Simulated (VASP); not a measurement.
# Ca₇Se₈: saddle point by the improved dimer method

Ca₇Se₈, defect, 15 atoms in the cell. PBE, improved dimer method; PAW potentials Se, Ca_sv (PBE set).

Path: a Ca atom hops into a neighbouring Ca vacancy; Charge of the cell: -2; Atoms free in the vibrations (from 0): 0, 1, 2, 4, 8.

## Input

INCAR.step1:
```
PREC = Accurate ; ENCUT = 300
EDIFF = 1E-7 ; ISMEAR = 0
SIGMA = 0.05 ; LREAL = F
LASPH = T ; NELM = 100
ALGO = Normal ; LWAVE = F
LCHARG = F ; ISYM = 0
NELECT = 120.0 ; KPAR = 4
IBRION = 2 ; NSW = 100
ISIF = 2 ; EDIFFG = -0.005
POTIM = 0.5
```

INCAR.step2, as INCAR.step1 but for:
```
- EDIFF = 1E-7
- EDIFFG = -0.005
+ EDIFF = 1E-6
+ EDIFFG = -0.02
```

INCAR.step3, as INCAR.step2 but for:
```
- IBRION = 2
- NSW = 100
- ISIF = 2
- POTIM = 0.5
+ IBRION = 44
+ NSW = 300
```

INCAR.step4, as INCAR.step3 but for:
```
- EDIFF = 1E-6
- IBRION = 44
- NSW = 300
- EDIFFG = -0.02
+ EDIFF = 1E-7
+ IBRION = 5
+ NFREE = 2
+ POTIM = 0.015
+ NSW = 1
```

KPOINTS:
```
k-points
0
Gamma
  2 2 2
```

POSCAR.step1:
```
Ca7Se8
1.0
    0.0000000000      5.9120000000      5.9120000000
    5.9120000000      0.0000000000      5.9120000000
    5.9120000000      5.9120000000      0.0000000000
Se Ca
8 7
Direct
    0.2500000000      0.2500000000      0.2500000000
    0.2500000000      0.2500000000      0.7500000000
    0.2500000000      0.7500000000      0.2500000000
    0.2500000000      0.7500000000      0.7500000000
    0.7500000000      0.2500000000      0.2500000000
    0.7500000000      0.2500000000      0.7500000000
    0.7500000000      0.7500000000      0.2500000000
    0.7500000000      0.7500000000      0.7500000000
    0.0000000000      0.0000000000      0.5000000000
    0.0000000000      0.5000000000      0.0000000000
    0.0000000000      0.5000000000      0.5000000000
    0.5000000000      0.0000000000      0.0000000000
    0.5000000000      0.0000000000      0.5000000000
    0.5000000000      0.5000000000      0.0000000000
    0.5000000000      0.5000000000      0.5000000000
```

POSCAR.step2:
```
Ca7Se8
1.0
    0.0000000000      5.9120000000      5.9120000000
    5.9120000000      0.0000000000      5.9120000000
    5.9120000000      5.9120000000      0.0000000000
Se Ca
8 7
Direct
    0.2500000000      0.2500000000      0.2500000000
    0.2500000000      0.2500000000      0.7500000000
    0.2500000000      0.7500000000      0.2500000000
    0.2500000000      0.7500000000      0.7500000000
    0.7500000000      0.2500000000      0.2500000000
    0.7500000000      0.2500000000      0.7500000000
    0.7500000000      0.7500000000      0.2500000000
    0.7500000000      0.7500000000      0.7500000000
    0.0000000000      0.0000000000      0.0000000000
    0.0000000000      0.5000000000      0.0000000000
    0.0000000000      0.5000000000      0.5000000000
    0.5000000000      0.0000000000      0.0000000000
    0.5000000000      0.0000000000      0.5000000000
    0.5000000000      0.5000000000      0.0000000000
    0.5000000000      0.5000000000      0.5000000000
```

POSCAR.step3:
```
Ca7Se8                                  
1.0
    0.0000000000      5.9120000000      5.9120000000
    5.9120000000      0.0000000000      5.9120000000
    5.9120000000      5.9120000000      0.0000000000
Se Ca
8 7
Direct
    0.2454554068      0.2610051535      0.2636779084
    0.2524039818      0.2520145869      0.7619178795
    0.2934833679      0.7035895476      0.2646220547
    0.2457827021      0.7530243635      0.7722734055
    0.7057600504      0.2906703981      0.2671464420
    0.7494479419      0.2497451040      0.7662323762
    0.7455078884      0.7494262974      0.2696681437
    0.7449284418      0.7483162722      0.7746933631
    1.0040462887      0.0025000050      0.2639473290
    0.0021685181      0.5065720075      1.0115852989
    1.0020663429      0.4955556258      0.5160182540
    0.5052377333      0.0023928314      0.0141432703
    0.4999674094      0.9914364061      0.5180654126
    0.5046407783      0.4977291593      0.0085630998
    0.4991409887      0.5009473730      0.5188248776

    0.0487800904      0.0487801987      0.0068205770
    0.0487804031      0.0487803164     -0.0073602238
    0.0419593742      0.0414195787     -0.0000002419
    0.0561406848      0.0556008707     -0.0000000168
    0.0414198996      0.0419598086     -0.0000000897
    0.0556010363      0.0561409527      0.0000001364
    0.0487801104      0.0487802381      0.0073603862
    0.0487805004      0.0487803329     -0.0068203700
   -0.6829234897     -0.6829238146      0.0000001421
    0.0487804217      0.0487803571      0.0000000268
    0.0487800872      0.0487803441      0.0000001119
    0.0487803316      0.0487801758     -0.0000001168
    0.0487804042      0.0487800514     -0.0000001152
    0.0487801843      0.0487801884     -0.0000000862
    0.0487799615      0.0487804011     -0.0000001201
```

POSCAR.step4:
```
Ca7Se8
1.0
    0.0000000000      5.9120000000      5.9120000000
    5.9120000000      0.0000000000      5.9120000000
    5.9120000000      5.9120000000      0.0000000000
Se Ca
8 7
Selective dynamics
Direct
    0.2373892811      0.2379282313      0.2571445362  T T T
    0.2376313411      0.2378458627      0.7998509369  T T T
    0.2829119936      0.6858907629      0.2820566876  T T T
    0.2464761384      0.7550849085      0.7654850007  F F F
    0.6856899811      0.2833688511      0.2817171124  T T T
    0.7546362826      0.2468181743      0.7658054180  F F F
    0.7500189998      0.7501858725      0.2779691817  F F F
    0.7497149349      0.7502778262      0.7545352421  F F F
    0.0478688237      0.0482778274      0.2177270524  T T T
    0.9917964680      0.5414747395      0.9995248325  F F F
    0.9987093050      0.4810706369      0.5263866435  F F F
    0.5411500312      0.9919250241      0.9997864671  F F F
    0.4808559164      0.9989214791      0.5262430750  F F F
    0.4974004475      0.4980355229      0.9962762900  F F F
    0.4977878961      0.4978194118      0.5408706390  F F F
```

POSCAR.step5:
```
Ca7Se8
1.0
    0.0000000000      5.9120000000      5.9120000000
    5.9120000000      0.0000000000      5.9120000000
    5.9120000000      5.9120000000      0.0000000000
Se Ca
8 7
Selective dynamics
Direct
    0.2500000210      0.2499999593      0.2499999992  T T T
    0.2525148094      0.2525148597      0.7474851424  T T T
    0.2525148653      0.7474851286      0.2525148914  T T T
    0.2525148610      0.7474851534      0.7474851685  F F F
    0.7474851593      0.2525148306      0.2525148353  T T T
    0.7474851327      0.2525148719      0.7474851437  F F F
    0.7474851756      0.7474851480      0.2525148749  F F F
    0.7499999707      0.7500000063      0.7500000150  F F F
    0.9999999224      0.0000000048      0.4999999356  T T T
    0.0000000423      0.5000000059      0.9999999592  F F F
    0.9999999853      0.5000000230      0.5000000120  F F F
    0.4999999835      0.0000000242      0.0000000038  F F F
    0.5000001000      0.9999998787      0.5000000308  F F F
    0.5000000226      0.5000000340      0.0000000008  F F F
    0.4999999488      0.5000000717      0.4999999876  F F F
```

Commands (each step's output is kept before the next begins):
```
cat potpaw_PBE.64/Se/POTCAR potpaw_PBE.64/Ca_sv/POTCAR > POTCAR
cp INCAR.step1 INCAR
cp POSCAR.step1 POSCAR
mpirun -np 4 vasp_std > vasp.out
cp INCAR.step2 INCAR
cp POSCAR.step2 POSCAR
mpirun -np 4 vasp_std > vasp.out
# the block under the positions in POSCAR is the starting axis: the straight line between the two relaxed ends
cp INCAR.step3 INCAR
cp POSCAR.step3 POSCAR
mpirun -np 4 vasp_std > vasp.out
# POSCAR: the saddle point
cp INCAR.step4 INCAR
cp POSCAR.step4 POSCAR
mpirun -np 4 vasp_std > vasp.out
# POSCAR: the relaxed minimum
cp POSCAR.step5 POSCAR
mpirun -np 4 vasp_std > vasp.out
```

## Result

- Barrier (eV): 1.850
- Barrier with zero-point energies (eV): 1.851
- Imaginary frequency (cm⁻¹): 63
- Imaginary modes at the saddle: 1
- Attempt frequency (THz): 3.2
- Force evaluations of the dimer: 85
- Largest force left (eV/Å): 0.0135
- Ionic steps, all stages: 153
- Electronic steps, all stages: 1045

Vibrations (cm⁻¹; a negative value is imaginary):

| Mode | Minimum | Saddle |
|---|---|---|
| 1 | 186 | 351 |
| 2 | 171 | 233 |
| 3 | 168 | 166 |
| 4 | 147 | 141 |
| 5 | 138 | 130 |
| 6 | 129 | 125 |
| 7 | 128 | 125 |
| 8 | 125 | 115 |
| 9 | 121 | 110 |
| 10 | 113 | 106 |
| 11 | 112 | 104 |
| 12 | 108 | 100 |
| 13 | 104 | 84 |
| 14 | 100 | 77 |
| 15 | 100 | -63 |

Harmonic rate, classical:

| Temperature (K) | Jumps per second |
|---|---|
| 300 | 2.7e-19 |
| 600 | 0.00094 |
| 900 | 1.4e+02 |

The cell is SeCa (16 atoms) with one Ca atom missing.

Limits: the cell holds 15 atoms, so the vacancy or interstitial meets its own images and the barrier isn't that of a lone defect; the cell is charged against a uniform background; the barrier compares two equally charged cells; the attempt frequency counts five atoms alone, the hopping one and four around it, while all others are held.

VASP 6.6.1 took 2226 s on 4 cores (AMD EPYC 9R45 (Zen 5)), a shared host.
